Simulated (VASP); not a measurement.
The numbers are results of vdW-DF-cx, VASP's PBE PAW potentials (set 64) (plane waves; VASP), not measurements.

Input for VASP

KPOINTS:
```
Regular mesh
0
Gamma
 12 12 9
```

### POSCAR
```
CuAu
1
    2.8000000000     0.0000000000     0.0000000000
    0.0000000000     2.8000000000     0.0000000000
    0.0000000000     0.0000000000     3.6700000000
Cu Au
1 1
Direct
  0.0000000000   0.0000000000   0.0000000000
  0.5000000000   0.5000000000   0.5000000000
```

### INCAR
```
! general
SYSTEM  =CuAu
PREC    =Accurate
ENCUT   =520   ! plane-wave cut-off (eV)
LREAL   =.FALSE.   ! projection in real space or not
LASPH   =.TRUE.   ! aspherical one-centre terms

! electronic loop
EDIFF   =1E-6   ! SCF stop (eV)
NELM    =100   ! most electronic steps
ALGO    =Normal
LMAXMIX =6   ! l cut-off of mixed one-centre charges

! smearing
ISMEAR  =1   ! Methfessel-Paxton
SIGMA   =0.1   ! width (eV)

! functional
GGA     =CX
LUSE_VDW=.TRUE.
AGGAC   =0.0

! ions
IBRION  =2   ! conjugate gradients
NSW     =60   ! most ionic steps
ISIF    =3   ! ions, shape and volume
EDIFFG  =-0.01   ! ionic stop

! output
LWAVE   =.FALSE.
LCHARG  =.FALSE.
```

POTCAR, in this order: Cu Au (PBE.64 set). Program: vasp_std.

Output

### OSZICAR
```
...
DAV:   8    -0.206166775701E+01    0.51952E-06   -0.36525E-06  4466   0.375E-02
   3 F= -.20616678E+01 E0= -.20615591E+01  d E =-.297161E-02
       N       E                     dE             d eps       ncg     rms          rms(c)
DAV:   1    -0.206237919292E+01   -0.71092E-03   -0.16902E-02  4697   0.148E+00    0.134E-01
DAV:   2    -0.206215853673E+01    0.22066E-03   -0.10030E-03  5267   0.106E+00    0.859E-02
DAV:   3    -0.206207084709E+01    0.87690E-04   -0.61327E-04  4827   0.938E-01    0.652E-02
DAV:   4    -0.206200766706E+01    0.63180E-04   -0.11454E-04  6422   0.337E-01    0.140E-02
DAV:   5    -0.206200654653E+01    0.11205E-05   -0.70522E-06  6282   0.449E-02    0.575E-03
DAV:   6    -0.206200653790E+01    0.86338E-08   -0.41357E-07  2368   0.165E-02
   4 F= -.20620065E+01 E0= -.20619078E+01  d E =-.338781E-03
       N       E                     dE             d eps       ncg     rms          rms(c)
DAV:   1    -0.206620502537E+01   -0.41985E-02   -0.15212E-01  4683   0.444E+00    0.401E-01
DAV:   2    -0.206420115695E+01    0.20039E-02   -0.87313E-03  5282   0.314E+00    0.254E-01
DAV:   3    -0.206343053413E+01    0.77062E-03   -0.54320E-03  4835   0.277E+00    0.195E-01
DAV:   4    -0.206286405347E+01    0.56648E-03   -0.10499E-03  6366   0.103E+00    0.414E-02
DAV:   5    -0.206285488925E+01    0.91642E-05   -0.64636E-05  6450   0.130E-01    0.173E-02
DAV:   6    -0.206285471333E+01    0.17592E-06   -0.36751E-06  4475   0.476E-02
   5 F= -.20628547E+01 E0= -.20627921E+01  d E =-.118696E-02
       N       E                     dE             d eps       ncg     rms          rms(c)
DAV:   1    -0.207722816921E+01   -0.14373E-01   -0.60840E-01  4669   0.884E+00    0.796E-01
DAV:   2    -0.206914919021E+01    0.80790E-02   -0.34265E-02  5267   0.625E+00    0.493E-01
DAV:   3    -0.206612287371E+01    0.30263E-02   -0.21055E-02  4765   0.539E+00    0.378E-01
DAV:   4    -0.206394195168E+01    0.21809E-02   -0.42369E-03  6345   0.210E+00    0.791E-02
DAV:   5    -0.206391265795E+01    0.29294E-04   -0.24802E-04  6429   0.242E-01    0.339E-02
DAV:   6    -0.206391187833E+01    0.77962E-06   -0.14058E-05  6340   0.842E-02    0.733E-03
DAV:   7    -0.206391149260E+01    0.38574E-06   -0.18054E-06  2500   0.520E-02
   6 F= -.20639115E+01 E0= -.20639202E+01  d E =-.224374E-02
       N       E                     dE             d eps       ncg     rms          rms(c)
DAV:   1    -0.211589121250E+01   -0.51979E-01   -0.24346E+00  4620   0.176E+01    0.157E+00
DAV:   2    -0.208342124316E+01    0.32470E-01   -0.12587E-01  5332   0.121E+01    0.966E-01
DAV:   3    -0.207244168390E+01    0.10980E-01   -0.81614E-02  4745   0.104E+01    0.768E-01
DAV:   4    -0.206355178813E+01    0.88899E-02   -0.17947E-02  6189   0.451E+00    0.155E-01
DAV:   5    -0.206346623173E+01    0.85556E-04   -0.10588E-03  6394   0.477E-01    0.683E-02
DAV:   6    -0.206346367920E+01    0.25525E-05   -0.72077E-05  6350   0.216E-01    0.185E-02
DAV:   7    -0.206346052118E+01    0.31580E-05   -0.16538E-05  5717   0.149E-01    0.296E-03
DAV:   8    -0.206346050164E+01    0.19538E-07   -0.56704E-07  2359   0.151E-02
   7 F= -.20634605E+01 E0= -.20631078E+01  d E =-.179274E-02
       N       E                     dE             d eps       ncg     rms          rms(c)
DAV:   1    -0.207739908088E+01   -0.13939E-01   -0.63020E-01  4634   0.866E+00    0.797E-01
DAV:   2    -0.206924772724E+01    0.81514E-02   -0.31721E-02  5361   0.575E+00    0.488E-01
DAV:   3    -0.206628839578E+01    0.29593E-02   -0.19814E-02  4765   0.548E+00    0.376E-01
DAV:   4    -0.206412109358E+01    0.21673E-02   -0.45521E-03  6311   0.213E+00    0.746E-02
DAV:   5    -0.206410275066E+01    0.18343E-04   -0.23463E-04  6352   0.227E-01    0.329E-02
DAV:   6    -0.206410188374E+01    0.86692E-06   -0.13524E-05  6326   0.845E-02    0.722E-03
DAV:   7    -0.206410157401E+01    0.30973E-06   -0.16478E-06  2338   0.491E-02
   8 F= -.20641016E+01 E0= -.20640248E+01  d E =-.243382E-02
       N       E                     dE             d eps       ncg     rms          rms(c)
DAV:   1    -0.206531904063E+01   -0.12172E-02   -0.53502E-02  4648   0.256E+00    0.234E-01
DAV:   2    -0.206460299616E+01    0.71604E-03   -0.28349E-03  5304   0.175E+00    0.142E-01
DAV:   3    -0.206434558998E+01    0.25741E-03   -0.16946E-03  4765   0.158E+00    0.109E-01
DAV:   4    -0.206416003254E+01    0.18556E-03   -0.38936E-04  6363   0.629E-01    0.218E-02
DAV:   5    -0.206415845233E+01    0.15802E-05   -0.20699E-05  6373   0.673E-02    0.958E-03
DAV:   6    -0.206415836606E+01    0.86268E-07   -0.98642E-07  2737   0.266E-02
   9 F= -.20641584E+01 E0= -.20641527E+01  d E =-.249061E-02
       N       E                     dE             d eps       ncg     rms          rms(c)
DAV:   1    -0.206418739792E+01   -0.28946E-04   -0.13388E-03  4620   0.397E-01    0.371E-02
DAV:   2    -0.206416946811E+01    0.17930E-04   -0.71007E-05  5240   0.278E-01    0.224E-02
DAV:   3    -0.206416289011E+01    0.65780E-05   -0.42656E-05  4779   0.248E-01    0.173E-02
DAV:   4    -0.206415827562E+01    0.46145E-05   -0.98079E-06  5602   0.100E-01    0.345E-03
DAV:   5    -0.206415823205E+01    0.43570E-07   -0.36340E-07  2177   0.111E-02
  10 F= -.20641582E+01 E0= -.20641605E+01  d E =-.249048E-02
       N       E                     dE             d eps       ncg     rms          rms(c)
DAV:   1    -0.206465004477E+01   -0.49177E-03   -0.12028E-02  4680   0.154E+00    0.146E-01
DAV:   2    -0.206436108767E+01    0.28896E-03   -0.18746E-03  4554   0.130E+00    0.733E-02
DAV:   3    -0.206427692677E+01    0.84161E-04   -0.85620E-04  4960   0.110E+00    0.641E-02
DAV:   4    -0.206423673651E+01    0.40190E-04   -0.87113E-05  5294   0.340E-01    0.255E-02
DAV:   5    -0.206422957791E+01    0.71586E-05   -0.15417E-05  6423   0.892E-02    0.368E-03
DAV:   6    -0.206422959367E+01   -0.15760E-07   -0.86037E-07  2219   0.297E-02
  11 F= -.20642296E+01 E0= -.20642484E+01  d E =-.713616E-04
       N       E                     dE             d eps       ncg     rms          rms(c)
DAV:   1    -0.206608721540E+01   -0.18576E-02   -0.52077E-02  4680   0.321E+00    0.303E-01
DAV:   2    -0.206484014920E+01    0.12471E-02   -0.81023E-03  4526   0.270E+00    0.153E-01
DAV:   3    -0.206447491809E+01    0.36523E-03   -0.37101E-03  4954   0.228E+00    0.134E-01
DAV:   4    -0.206430077557E+01    0.17414E-03   -0.37762E-04  5317   0.710E-01    0.532E-02
DAV:   5    -0.206426984321E+01    0.30932E-04   -0.66806E-05  6417   0.185E-01    0.759E-03
DAV:   6    -0.206426995668E+01   -0.11347E-06   -0.49911E-06  4745   0.596E-02
  12 F= -.20642700E+01 E0= -.20643042E+01  d E =-.111725E-03
       N       E                     dE             d eps       ncg     rms          rms(c)
DAV:   1    -0.206427390284E+01   -0.40596E-05   -0.82710E-05  5031   0.141E-01    0.122E-02
DAV:   2    -0.206427187669E+01    0.20262E-05   -0.12354E-05  4595   0.102E-01    0.586E-03
DAV:   3    -0.206427132915E+01    0.54754E-06   -0.56307E-06  4458   0.897E-02
  13 F= -.20642713E+01 E0= -.20643060E+01  d E =-.113097E-03
       N       E                     dE             d eps       ncg     rms          rms(c)
DAV:   1    -0.206468998744E+01   -0.41811E-03   -0.11893E-02  4632   0.151E+00    0.147E-01
DAV:   2    -0.206440349662E+01    0.28649E-03   -0.19166E-03  4497   0.131E+00    0.748E-02
DAV:   3    -0.206431422647E+01    0.89270E-04   -0.87745E-04  4924   0.112E+00    0.647E-02
DAV:   4    -0.206427407233E+01    0.40154E-04   -0.87623E-05  5329   0.337E-01    0.258E-02
DAV:   5    -0.206426706794E+01    0.70044E-05   -0.15679E-05  6425   0.900E-02    0.375E-03
DAV:   6    -0.206426698555E+01    0.82387E-07   -0.87374E-07  2219   0.295E-02
  14 F= -.20642670E+01 E0= -.20642965E+01  d E =-.108753E-03
```

**OUTCAR**
```
------------------------ aborting loop because EDIFF is reached ----------------------------------------
  FORCE on cell =-STRESS in cart. coord.  units (eV):
  Direction    XX          YY          ZZ          XY          YZ          ZX
  --------------------------------------------------------------------------------------
  Total        0.0156229      0.0156229      0.0137225      0.0000000      0.0000000      0.0000000
  in kB        0.8718173      0.8718173      0.7657657      0.0000000      0.0000000      0.0000000
  external PRESSURE =       0.8364668 kB  Pullay stress =       0.0000000 kB
  volume of cell :       28.71
      direct lattice vectors                 reciprocal lattice vectors
     2.846240984 -0.000000000 -0.000000000     0.351340595  0.000000000  0.000000000
     0.000000000  2.846240984 -0.000000000    -0.000000000  0.351340595 -0.000000000
    -0.000000000  0.000000000  3.544077407     0.000000000  0.000000000  0.282160880
 POSITION                                       TOTAL-FORCE (eV/Angst)
 -----------------------------------------------------------------------------------
      0.00000      0.00000      0.00000        -0.000000      0.000000      0.000000
      1.42312      1.42312      1.77204         0.000000     -0.000000      0.000000
 -----------------------------------------------------------------------------------
    total drift:                                0.000000      0.000000     -0.000000
  FREE ENERGIE OF THE ION-ELECTRON SYSTEM (eV)
  ---------------------------------------------------
  free  energy   TOTEN  =        -2.0642669856 eV

  energy  without entropy=       -2.0643555368  energy(sigma->0) =       -2.06429650

 reached required accuracy - stopping structural energy minimisation
```
(Selected blocks of OUTCAR.)

File CONTCAR:
```
CuAu
   1.00000000000000
     2.8462409838975997   -0.0000000000000000   -0.0000000000000001
     0.0000000000000000    2.8462409838975997   -0.0000000000000001
    -0.0000000000000000    0.0000000000000001    3.5440774069196159
  Cu              Au
     1     1
Direct
     0.0000000000000000    0.0000000000000000    0.0000000000000000
     0.5000000000000000    0.5000000000000000    0.5000000000000000
```

OUTCAR:
```
 val. band max:        8.6390885846   @ k =   0.4167   0.3333   0.2222

 cond. band min:       8.7011259538   @ k =   0.3333   0.2500   0.4444


 Fermi energy:         8.6956780646

 k-point     1 :       0.0000    0.0000    0.0000
  band No.  band energies     occupation
      1      -1.1225      2.00000
      2       2.1904      2.00000
      3       2.3095      2.00000
      4       4.6138      2.00000
      5       4.6138      2.00000
      6       5.5641      2.00000
      7       6.0033      2.00000
      8       6.6617      2.00000
      9       7.0609      2.00000
     10       7.2805      2.00000
     11       7.2805      2.00000
     12      11.6237      0.00000
     13      17.8620      0.00000
     14      18.1848      0.00000
     15      18.1848      0.00000

 k-point     2 :       0.0833    0.0000    0.0000
  band No.  band energies     occupation
      1      -0.9651      2.00000
      2       2.2667      2.00000
      3       2.3969      2.00000
      4       4.5356      2.00000
      5       4.6524      2.00000
      6       5.5048      2.00000
      7       6.0255      2.00000
      8       6.6476      2.00000
      9       6.9834      2.00000
     10       7.0660      2.00000
     11       7.2433      2.00000
     12      12.0458      0.00000
     13      16.8187      0.00000
     14      18.2632      0.00000
     15      18.4636      0.00000

 k-point     3 :       0.1667    0.0000    0.0000
  band No.  band energies     occupation
      1      -0.5114      2.00000
      2       2.4310      2.00000
      3       2.7005      2.00000
      4       4.3145      2.00000
      5       4.7646      2.00000
      6       5.3376      2.00000
      7       6.0639      2.00000
      8       6.6307      2.00000
      9       6.6316      2.00000
     10       6.7954      2.00000
     11       7.1352      2.00000
     12      13.0991      0.00000
     13      14.8488      0.00000
     14      18.2785      0.00000
     15      19.2521      0.00000
...
```

Unless said otherwise, spin-orbit coupling is left out, though it shifts the bands of the heavy elements here.

The compound is CuAu in the L1_0 structure. This run relaxes it. It is a metal: the space between the printed valence and conduction band edges comes from the finite k-mesh and is no band gap. Symmetry was kept, so distortions that lower it aren't found.
